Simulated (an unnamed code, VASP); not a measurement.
## Cross-check of ZrS2 (CdI2 prototype) between VASP and the unnamed code

Wanted: the spread between two codes on one cell, functional and k mesh. The start cell is built, not measured: As first built, before any earlier steps moved the atoms or strained the cell (in the runner's words): CdI2 prototype, lattice typed by the model. The cell is taken from a series of runs on this material, whose earlier steps may have relaxed, scaled, displaced or heated it; both programs get it as it stands.

Program: the unnamed code. Level of theory: plane waves, with VASP 6.6.1 beside it; PBEsol. Results are calculated unless marked as measured.

## (1) The structure

Symmetry: P-3m1, No. 164, trigonal system. Conventional cell: a = 3.660 Å, b = 3.660 Å, c = 5.820 Å, α = 90.00°, β = 90.00°, γ = 120.00°. Nearest to Zr lie 6 S at 2.57 Å. Nearest to S lie 3 Zr at 2.57 Å. As first built, before any earlier steps moved the atoms or strained the cell (in the runner's words): CdI2 prototype, lattice typed by the model. Farther neighbours and most contacts between anions are not listed.

## (2) the unnamed code: relaxation of cell and atoms, PBEsol

The unnamed code runs on its default PAW (the set named soft_2) files.

The relaxed volume is the usual yardstick between codes: in a stiff, nearly cubic crystal its relative difference is about their pressure difference at one cell divided by the bulk modulus.

Contents of input.yaml:

```yaml
crystal:
  lattice:
    - [3.660000013, 0.0, 0.0]
    - [-1.830000006, 3.169652989, 0.0]
    - [0.0, 0.0, 5.82]
  atoms:
    - { symbol: Zr, position: [0.0, 0.0, 0.0], spin: 1.0 }
    - { symbol: S, position: [0.333333333, 0.666666667, 0.25] }
    - { symbol: S, position: [0.666666667, 0.333333333, 0.75] }
magnetization:
  spin_polarized: true
kpoints:
  mp_grid: { grid: [7, 7, 4] }
hamiltonian:
  xc: pbesol
scf:
  occupations: { method: fermi_dirac, width: 0.05 }
output: {}
relax:
  cell: {}
  max_steps: 40
```

Started as:

```sh
dft run input.yaml --threads 8 --pin off --max-ram 14336MiB --backend cpu --events-out ev --progress --plain --runs-dir out
```

Numbers of over 12 decimals in the logs are rounded to 6 here.

Log:

```text
Engine: dft, aarch64-unknown-linux-gnu
Pseudopotentials: kind: paw
Pseudopotential: Zr, paw, valence charge 12, recommended cutoff 420 eV (normal), Zr.paw
Pseudopotential: S, paw, valence charge 6, recommended cutoff 420 eV (normal), S.paw
Functional definition: PBEsol
  exchange = pbesol_x
  correlation = pbesol_c
Crystal: 3 atoms, lattice volume = 67.517 Å³
Basis set: ecut = 420 eV, 1327 PW (Γ), exchange–correlation on 50×50×80 points (8 copies of the dense FFT grid, shifted against one another)
Bands: 17, of which v1, the nominal top of the filled ones, is band 12 counted from 1 (11 counted from 0)
Symmetry: 12 space group operations
Space group: P-3m1 (ITA 164), of the structure as read, at distance tolerance 4.1e-5 Å
Magnetic group: BNS 164.85 (UNI 1315), of the structure as read, at distance tolerance 4.1e-5 Å
k-points: 28 of 196
Non-local potential: Zr, projectors of the file, l = 0: 3, l = 1: 2, l = 2: 2, l = 3: 2
Non-local potential: S, projectors of the file, l = 0: 2, l = 1: 2, l = 2: 2
PAW form: soft (Blöchl's): semilocal exchange-correlation on the pseudo side does not see the compensation charge
PAW frozen core: Zr, regenerated for the run's functional, and the local potential with it (the file was generated under x = pbe(κ = 0.804, μ = 0.219515), c = pbe(β = 0.066725))
PAW frozen core: S, regenerated for the run's functional, and the local potential with it (the file was generated under x = pbe(κ = 0.804, μ = 0.219515), c = pbe(β = 0.066725))
PAW one-centre angular grid: Zr, 590 points (default); XC on 64 Gauss nodes
PAW one-centre angular grid: S, 110 points (default); XC on 64 Gauss nodes
Initial density: superposition of atomic densities (chi_scale 0.1, normalization cell, long waves kept (reshape's long-wave potential 0.05 eV rms))
Starting moments: Σ|m| = 1 μB on 1 of 3 sites
Initial wavefunctions: pseudopotential atomic-orbital guess
Functional: x = pbesol(κ = 0.804, μ = 0.123457), c = pbesol(β = 0.046)
SCF iter   1: F=—  HF=-5903.971226 eV  |F-HF|=—  |Δ(HF+E_count)|=         —  Δρ=2.90e-2 (↑2.27e-2 ↓2.90e-2)  dr2=4.74e0  dr2_m=8.85e-2  M=0.006 μB ∫|m|=0.471 μB  β_m=0.30  ethr=3.10e-3  ⟨swp⟩=5.8  Hψ=5298  notcnv=0
Mixer restart at iter 1: flushing history
preconditioner: auto → Resta (q_TF=auto, 2.296 Å⁻¹)  ε∞=6.0  [insulator: Δε(μ)=0.244 eV  Ē_g=8.091 eV  σ=0.050 eV  W_gap=0.84  n_scr=22 (ndim 8)  ℏωp=18.1 eV  f_vac=0.000  D(μ)=0.13/eV (n_scr^D=0)  ε∞_Penn≈6.0]
spin=Collinear: Resta preconditioning applied to the charge; magnetization (m = ρ↑ − ρ↓) channel mixes plain (no charge-response kernel on spin).
SCF iter   2: F=—  HF=-5903.436692 eV  |F-HF|=—  |Δ(HF+E_count)|=   5.35e-1  Δρ=1.94e-2 (↑1.50e-2 ↓1.94e-2)  dr2=1.90e0  dr2_m=5.03e-2  M=0.001 μB ∫|m|=0.377 μB  β_m=0.55  ethr=3.10e-3  ⟨swp⟩=2.1  Hψ=1740  notcnv=0  defer=12
SCF iter   3: F=—  HF=-5903.118266 eV  |F-HF|=—  |Δ(HF+E_count)|=   3.18e-1  Δρ=5.16e-3 (↑5.16e-3 ↓3.97e-3)  dr2=4.79e-2  dr2_m=4.58e-3  M=0.000 μB ∫|m|=0.155 μB  β_m=0.74  ethr=3.10e-3  ⟨swp⟩=2.9  Hψ=1745  notcnv=0  defer=12
SCF iter   4: F=—  HF=-5903.139775 eV  |F-HF|=—  |Δ(HF+E_count)|=         —  Δρ=1.66e-3 (↑1.66e-3 ↓1.11e-3)  dr2=3.23e-3  dr2_m=7.61e-4  M=-0.000 μB ∫|m|=0.035 μB  β_m=0.74  ethr=2.00e-4  ⟨swp⟩=2.8  Hψ=1981  notcnv=0  defer=11
Mixer restart at iter 4: flushing history
SCF iter   5: F=—  HF=-5903.141106 eV  |F-HF|=—  |Δ(HF+E_count)|=   1.33e-3  Δρ=6.91e-4 (↑6.91e-4 ↓6.14e-4)  dr2=8.89e-4  dr2_m=1.44e-4  M=-0.000 μB ∫|m|=0.017 μB  β_m=0.87  ethr=1.35e-5  ⟨swp⟩=2.2  Hψ=1454  notcnv=0  defer=11
SCF iter   6: F=—  HF=-5903.141796 eV  |F-HF|=—  |Δ(HF+E_count)|=   6.91e-4  Δρ=1.23e-4 (↑1.23e-4 ↓9.87e-5)  dr2=5.63e-5  dr2_m=3.49e-7  M=-0.000 μB ∫|m|=0.001 μB  β_m=0.89  ethr=3.70e-6  ⟨swp⟩=2.0  Hψ=1332  notcnv=0  defer=11
SCF iter   7: F=—  HF=-5903.141847 eV  |F-HF|=—  |Δ(HF+E_count)|=   5.10e-5  Δρ=3.92e-5 (↑3.92e-5 ↓3.63e-5)  dr2=3.87e-6  dr2_m=3.71e-7  M=0.000 μB ∫|m|=0.001 μB  β_m=0.94  ethr=2.35e-7  ⟨swp⟩=2.0  Hψ=1372  notcnv=0  defer=11
SCF iter   8: F=—  HF=-5903.141854 eV  |F-HF|=—  |Δ(HF+E_count)|=   7.01e-6  Δρ=7.70e-6 (↑7.70e-6 ↓7.16e-6)  dr2=1.13e-7  dr2_m=1.38e-8  M=0.000 μB ∫|m|=0.000 μB  β_m=0.97  ethr=1.61e-8  ⟨swp⟩=2.0  Hψ=1353  notcnv=0  defer=11
SCF iter   9: F=—  HF=-5903.141854 eV  |F-HF|=—  |Δ(HF+E_count)|=   2.05e-7  Δρ=1.80e-6 (↑1.80e-6 ↓1.60e-6)  dr2=1.02e-8  dr2_m=2.11e-10  M=0.000 μB ∫|m|=0.000 μB  β_m=0.99  ethr=4.72e-10  ⟨swp⟩=2.1  Hψ=1387  notcnv=0  defer=11
SCF iter  10: F=—  HF=-5903.141854 eV  |F-HF|=—  |Δ(HF+E_count)|=   1.50e-8  Δρ=6.22e-7 (↑6.22e-7 ↓4.24e-7)  dr2=1.07e-9  dr2_m=3.18e-11  M=-0.000 μB ∫|m|=0.000 μB  β_m=0.99  ethr=4.25e-11  ⟨swp⟩=1.9  Hψ=2901  notcnv=0
[...]
SCF iter   3: F=—  HF=-5903.150719 eV  |F-HF|=—  |Δ(HF+E_count)|=   7.00e-6  Δρ=2.72e-5 (↑2.67e-5 ↓2.72e-5)  dr2=3.18e-6  dr2_m=2.39e-8  M=-0.000 μB ∫|m|=0.000 μB  β_m=0.81  ethr=1.22e-7  ⟨swp⟩=2.0  Hψ=1239  notcnv=0
SCF iter   4: F=—  HF=-5903.150720 eV  |F-HF|=—  |Δ(HF+E_count)|=   5.66e-7  Δρ=7.45e-6 (↑6.29e-6 ↓7.45e-6)  dr2=1.63e-7  dr2_m=1.20e-9  M=0.000 μB ∫|m|=0.000 μB  β_m=0.91  ethr=1.32e-8  ⟨swp⟩=2.4  Hψ=1315  notcnv=0
SCF iter   5: F=—  HF=-5903.150720 eV  |F-HF|=—  |Δ(HF+E_count)|=   1.88e-7  Δρ=1.72e-6 (↑1.72e-6 ↓1.69e-6)  dr2=6.61e-9  dr2_m=2.78e-11  M=-0.000 μB ∫|m|=0.000 μB  β_m=0.95  ethr=6.79e-10  ⟨swp⟩=2.3  Hψ=1524  notcnv=0
SCF iter   6: F=-5903.150720 eV  HF=-5903.150720 eV  |F-HF|=5.76e-9  |Δ(HF+E_count)|=   8.87e-9  Δρ=9.22e-7 (↑9.22e-7 ↓8.83e-7)  dr2=7.09e-9  dr2_m=6.67e-13  M=-0.000 μB ∫|m|=0.000 μB  ethr=2.76e-11  ⟨swp⟩=2.0  Hψ=2965  notcnv=0
the starting moments were not kept: the SCF closed with an absolute magnetisation of 8.9e-7 μB, where they sum to 1 μB in size (1 site). That is at most 0.1 of that sum. Measured as dr2_m measures the in/out step, that magnetisation stands 6.7e-14 eV from none, at or under the dr2_threshold of 2.1e-8 eV: it is no larger than a step whose dr2_m would equal this threshold.
SCF 4 converged in 6 iterations: F = -5903.150720 eV  dr2 = 7.09e-9
relax step   4: F+E_penalty+E_count = -5903.15071985 eV  Δ(F+E_penalty+E_count) = -1.429e-5 eV  max|allowed force component| = 1.265e-2 eV/Å  Δτ_max = 0.0074 Å  P = -0.005 GPa  Ω = 67.140 Å³  energy of the carried Pulay correction = +3.427e-5 eV  (6 SCF iters, dr2 threshold 2.08e-8 eV, accepted)
[...]
relax step   5: F+E_penalty+E_count = -5903.15078146 eV  Δ(F+E_penalty+E_count) = -6.160e-5 eV  max|allowed force component| = 1.637e-3 eV/Å  Δτ_max = 0.0014 Å  P = +0.008 GPa  Ω = 67.085 Å³  energy of the carried Pulay correction = +3.930e-5 eV  (5 SCF iters, dr2 threshold 3.30e-8 eV, accepted)
[...]
relax step   6: F+E_penalty+E_count = -5903.15074243 eV  Δ(F+E_penalty+E_count) = +3.903e-5 eV  max|allowed force component| = 1.676e-3 eV/Å  Δτ_max = 0.0000 Å  P = +0.008 GPa  Ω = 67.085 Å³  stress off target by 3.60e-2 GPa  SCF on the basis re-selected at this cell (its energy is not comparable with the rows above)  (5 SCF iters)
basis re-selected at this cell: Δ(F+E_penalty+E_count) = +3.903e-5 eV, ΔP = -0.000 GPa vs the last step (what re-selecting the basis moved, of the pressure what is left beyond the Pulay correction that the steps carried, after the strain that the cell walked since its last selection, with what the two solves' SCF thresholds leave and, on support functions, any second-order correction that the steps lacked; it is no m [...]
SCF converged after 5 iterations
Magnetization: 0.0000 μB (12.0000 up, 12.0000 down)
Absolute magnetization: 0.0000 μB (∫|ρ↑−ρ↓|, with the PAW one-centre terms)
Spin contamination: 0.0000 ħ² per cell (⟨S²⟩ above its minimum at these occupations)
Per-site moments (μB) at R_I (Å): [(-2.0454428251730092e-10, 1.051519), (3.0017220282457176e-10, 1.051519), (3.0017216843100956e-10, 1.051519)]
Free energy (F): -5903.150742 eV
Harris-Foulkes:  -5903.150742 eV  (|F-HF|=0.00e0)
Internal energy: -5903.150728 eV  (E = F + TS)
E sigma→0 (E₀):  -5903.150735 eV
Entropy (-TS):   -0.000015 eV (-0.005 meV/atom)
Fermi energy:    7.601588 eV
--- Per-component energies (eV) ---
  E_band       = -162.156046
  E_kinetic    = 546.905852
  E_local      = -1298.522797  (includes V_loc(G=0)·N_el)
  E_nonlocal   = 136.691070
  E_hartree    = 454.769941
  E_xc         = -353.608798
  E_vxc        = -366.181463  (∫ρ·V_xc dr)
  E_paw        = -4067.739434  (= ΣΔE_a)
  E_vpaw       = -90.588593  (= ΣTr[D̂ρ^β])
  E_aug_tail   = 0.000025  (compensation charges beyond the density's cutoff)
  E_ewald      = -1321.936205
  E_core_change = 0.289619  (= ΣΔE_core)
  E_smearing   = -0.000015  (= −TS)
  E_closure    = 0.000000  (closes the sum)
  Σ components = -5903.150742   (vs F -5903.150742, Δ=0.00e0)
--- Forces (eV/Å), atoms counted from 1 ---
  atom   1  Zr     0.00000000    -0.00000000     0.00000000
  atom   2  S     -0.00000000     0.00000000     0.00167559
  atom   3  S      0.00000000    -0.00000000    -0.00167559
  max |Σ_I F_I| component: 1.58e-30 eV/Å
--- Stress (GPa, compression-positive) ---
       -0.006363      -0.000000      -0.000000
        0.000000      -0.006363      -0.000000
       -0.000000       0.000000       0.035968
  P = ⅓ Tr σ = 0.0077 GPa (0.077 kbar)
--- Relaxed structure (5 steps of the walk, 5 accepted, 1 SCFs on fresh bases) ---
  F+E_penalty+E_count = -5903.15074243 eV   max|allowed force component| = 1.676e-3 eV/Å   (the final SCF, on the basis selected at the relaxed cell)
  cell:  # Å, volume = 67.0847 Å³
    - [3.630092, -2.86316212331052e-10, 8.720499378818548e-19]
    - [-1.815046, 3.143752, -4.360249689409232e-19]
    - [1.3867023553368285e-18, 0, 5.878376]
  atoms:
    - { symbol: Zr, position: [0, 0, 0] }
    - { symbol: S, position: [0.333333, 0.666667, 0.246847] }
    - { symbol: S, position: [0.666667, 0.333333, 0.753153] }
```

The job ended after 4.5 s (8 threads of Arm Neoverse V1, shared host; peak memory 0.43 GiB).

[end of part 1 of 2]

[Lines on the potential files, build, host, timing and source positions are cut from VASP's logs without a mark.]

[Logs are printed without paths, hosts, clocks, repeated set-up lines and the standing remarks that a program may print on its own settings, such as how far it seeks lower states.]

[Hosts, paths, dates, database ids (printed as entryN), source tags and the programs' standing remarks are cut or masked in the printed files.]

[VASP runs that did not converge can be left out without a line of their own.]
